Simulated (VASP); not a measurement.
Here is the system:

```
CELL_PARAMETERS angstrom
     -0.02640     3.51958     3.51958
      3.51958    -0.02640     3.51958
      3.49318     3.49318     0.00000
ATOMIC_POSITIONS crystal
  Sr 0.00000 0.00000 0.00000
  Cl 0.25085 0.25085 0.24915
  Cl 0.74915 0.74915 0.75085
```

Method: PBE GGA, VASP's PBE PAW potentials (set 64) (plane waves; VASP 6.6.1). Settings: 480 eV cut-off, 6×6×6 Γ-centred mesh, Gaussian smearing of 0.050 eV, potentials Sr_sv Cl.

Q: Estimate the energy per atom (σ→0).

A: 
- energy per atom (σ→0): -4.263 eV/atom

The compound is SrCl2 in the fluorite structure. This cell was strained or had an atom moved on purpose. Symmetry was kept, so distortions that lower it aren't found.
